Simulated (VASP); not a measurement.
Here is a VASP 6.6.1 calculation.

INCAR

```
SYSTEM = Hf27H4CO55
PREC = Accurate
ENCUT = 400
EDIFF = 1E-7
ISMEAR = 0
SIGMA = 0.05
LREAL = Auto
LASPH = .True.
NELM = 60
ALGO = Normal
ISIF = 2
LWAVE = .False.
LCHARG = .False.
GGA = PE
IVDW = 12
ISYM = 0
LUSENCCL = .False.
```

KPOINTS

```
regular mesh
0
Gamma
  1 1 1
  0 0 0
```

Contents of POSCAR:

```
Hf27H4CO55
1.0
   10.7763073453      0.0000000000      0.0000000000
    5.3881536726      9.3325559200      0.0000000000
    0.0000000000      0.0000000000     22.8323484187
Hf O C H
27 55 1 4
Direct
    0.1111111111      0.1111111111      0.1416076342
    0.4444444444      0.1111111111      0.1416076342
    0.7777777778      0.1111111111      0.1416076342
    0.1111111111      0.4444444444      0.1416076342
    0.4444444444      0.4444444444      0.1416076342
    0.7777777778      0.4444444444      0.1416076342
    0.1111111111      0.7777777778      0.1416076342
    0.4444444444      0.7777777778      0.1416076342
    0.7777777778      0.7777777778      0.1416076342
    0.8888888889      0.2222222222      0.2700630744
    0.2222222222      0.2222222222      0.2700630744
    0.5555555556      0.2222222222      0.2700630744
    0.8888888889      0.5555555556      0.2700630744
    0.2222222222      0.5555555556      0.2700630744
    0.5555555556      0.5555555556      0.2700630744
    0.8888888889      0.8888888889      0.2700630744
    0.2222222222      0.8888888889      0.2700630744
    0.5555555556      0.8888888889      0.2700630744
    0.0000000000      0.0000000000      0.3985185146
    0.3333333333      0.0000000000      0.3985185146
    0.6666666667      0.0000000000      0.3985185146
    0.0000000000      0.3333333333      0.3985185146
    0.3333333333      0.3333333333      0.3985185146
    0.6666666667      0.3333333333      0.3985185146
    0.0000000000      0.6666666667      0.3985185146
    0.3333333333      0.6666666667      0.3985185146
    0.6666666667      0.6666666667      0.3985185146
    0.1111111111      0.1111111111      0.4306323747
    0.4444444444      0.1111111111      0.4306323747
    0.7777777778      0.1111111111      0.4306323747
    0.1111111111      0.4444444444      0.4306323747
    0.4444444444      0.4444444444      0.4306323747
    0.7777777778      0.4444444444      0.4306323747
    0.1111111111      0.7777777778      0.4306323747
    0.4444444444      0.7777777778      0.4306323747
    0.7777777778      0.7777777778      0.4306323747
    0.8888888889      0.2222222222      0.1737214942
    0.2222222222      0.2222222222      0.1737214942
    0.5555555556      0.2222222222      0.1737214942
    0.8888888889      0.5555555556      0.1737214942
    0.2222222222      0.5555555556      0.1737214942
    0.5555555556      0.5555555556      0.1737214942
    0.8888888889      0.8888888889      0.1737214942
    0.2222222222      0.8888888889      0.1737214942
    0.5555555556      0.8888888889      0.1737214942
    0.0000000000      0.0000000000      0.3021769344
    0.3333333333      0.0000000000      0.3021769344
    0.6666666667      0.0000000000      0.3021769344
    0.0000000000      0.3333333333      0.3021769344
    0.3333333333      0.3333333333      0.3021769344
    0.6666666667      0.3333333333      0.3021769344
    0.0000000000      0.6666666667      0.3021769344
    0.3333333333      0.6666666667      0.3021769344
    0.6666666667      0.6666666667      0.3021769344
    0.1111111111      0.1111111111      0.2379492143
    0.4444444444      0.1111111111      0.2379492143
    0.7777777778      0.1111111111      0.2379492143
    0.1111111111      0.4444444444      0.2379492143
    0.4444444444      0.4444444444      0.2379492143
    0.7777777778      0.4444444444      0.2379492143
    0.1111111111      0.7777777778      0.2379492143
    0.4444444444      0.7777777778      0.2379492143
    0.7777777778      0.7777777778      0.2379492143
    0.8888888889      0.2222222222      0.3664046546
    0.2222222222      0.2222222222      0.3664046546
    0.5555555556      0.2222222222      0.3664046546
    0.8888888889      0.5555555556      0.3664046546
    0.2222222222      0.5555555556      0.3664046546
    0.5555555556      0.5555555556      0.3664046546
    0.8888888889      0.8888888889      0.3664046546
    0.2222222222      0.8888888889      0.3664046546
    0.5555555556      0.8888888889      0.3664046546
    0.0000000000      0.0000000000      0.1094937741
    0.3333333333      0.0000000000      0.1094937741
    0.6666666667      0.0000000000      0.1094937741
    0.0000000000      0.3333333333      0.1094937741
    0.3333333333      0.3333333333      0.1094937741
    0.6666666667      0.3333333333      0.1094937741
    0.0000000000      0.6666666667      0.1094937741
    0.3333333333      0.6666666667      0.1094937741
    0.6666666667      0.6666666667      0.1094937741
    0.3333333333      0.6666666667      0.4966818730
    0.4757633763      0.5976937841      0.5167650875
    0.4706584257      0.6001685373      0.5643882954
    0.5357055921      0.4859210601      0.5022381662
    0.5322349025      0.6530897281      0.5022361491
    0.4444444444      0.4444444444      0.4731159590
```

Potentials or basis: VASP PAW PBE potentials, release 64 (Hf_pv, O, C, H).

The run is started by

```console
$ cat potpaw_PBE.64/Hf_pv/POTCAR potpaw_PBE.64/O/POTCAR potpaw_PBE.64/C/POTCAR potpaw_PBE.64/H/POTCAR > POTCAR
$ mpirun -np 1 vasp_gam > vasp.out
```

Question: What does it give for the band gap on the k mesh?

Answer: 2.56 eV, direct.

Question: What does it give for the largest force?

Answer: 4.047 eV/Å.

Question: What does it give for the dispersion energy per atom?

Answer: -0.169 eV.

Forces in eV/Å, atoms in the order of the input:
```
Hf  -0.002 -0.034  1.053
Hf  -0.019 -0.029  1.021
Hf   0.021 -0.028  1.023
Hf  -0.006  0.013  1.035
Hf   0.001  0.037  1.028
Hf   0.005  0.010  1.035
Hf   0.019  0.014  1.083
Hf  -0.020  0.014  1.080
Hf   0.001  0.002  1.049
Hf   0.115 -0.109 -0.093
Hf  -0.122 -0.108 -0.106
Hf   0.008 -0.106 -0.412
Hf   0.004  0.043  0.030
Hf   0.154  0.311 -0.126
Hf  -0.159  0.301 -0.150
Hf   0.097 -0.059  0.069
Hf  -0.005 -0.215  0.209
Hf  -0.092 -0.058  0.063
Hf   0.326 -0.878 -0.751
Hf  -0.347 -0.833 -0.823
Hf   0.026 -0.644 -1.119
Hf  -0.047 -0.079 -1.021
Hf  -2.387 -1.020 -2.379
Hf   2.416 -1.052 -2.132
Hf   0.415  0.557 -0.708
Hf  -0.373  3.215  2.429
Hf  -0.276  0.495 -0.763
O    0.016  0.224  0.415
O    0.225  0.401  0.601
O   -0.242  0.398  0.569
O    0.259 -0.201  0.538
O   -0.604 -1.924  0.147
O   -0.135 -0.212  0.435
O   -1.174  0.546 -0.593
O    1.358  0.998 -1.140
O   -0.027  0.070  0.485
O   -0.011  0.003  0.363
O    0.012  0.002  0.365
O   -0.001 -0.002  0.411
O    0.001 -0.007  0.351
O    0.003 -0.023  0.359
O   -0.003 -0.022  0.365
O   -0.013  0.018  0.332
O    0.001  0.011  0.294
O    0.013  0.019  0.332
O   -0.039  0.077  0.346
O    0.038  0.080  0.354
O    0.000  0.164  0.464
O    0.002 -0.045  0.437
O    0.073 -0.051  0.675
O   -0.074 -0.038  0.649
O    0.047 -0.039  0.402
O    0.021 -0.130 -0.482
O   -0.053 -0.046  0.404
O    0.003  0.070 -0.417
O    0.038  0.067 -0.384
O   -0.041  0.067 -0.385
O    0.016 -0.040 -0.393
O   -0.004 -0.145 -0.383
O   -0.014 -0.034 -0.394
O   -0.079  0.004 -0.441
O    0.086  0.008 -0.441
O   -0.004  0.002 -0.403
O   -0.303  0.250 -0.279
O    0.315  0.255 -0.268
O   -0.018  0.748 -0.019
O    0.015 -0.108 -0.375
O    0.403 -0.733 -0.157
O   -0.447 -0.721 -0.093
O   -0.268  0.189 -0.454
O    0.004  0.092 -0.464
O    0.255  0.197 -0.456
O   -0.010  0.013 -0.514
O    0.009  0.013 -0.514
O    0.001  0.014 -0.513
O    0.000  0.002 -0.512
O    0.006 -0.005 -0.510
O   -0.006 -0.005 -0.511
O   -0.004 -0.007 -0.513
O    0.000 -0.017 -0.515
O    0.004 -0.008 -0.512
O    0.458 -0.989 -1.496
C   -1.213  1.373  1.045
H    0.307 -0.351  0.591
H    0.876 -0.742  0.428
H    0.370 -0.115  0.040
H   -0.202  0.623  0.712
```

Caveat: spin-orbit coupling is left out, which moves the levels of the heavy elements. As with any semilocal functional, this PBE gap is likely too small.

Timing: the PBE+D3(BJ) single point behind this (87 atoms in its input) took 5.9 min (wall time) on one NVIDIA H100 GPU, with one MPI rank of AMD EPYC 7R13 (Zen 3). The host and GPU were shared with other jobs.
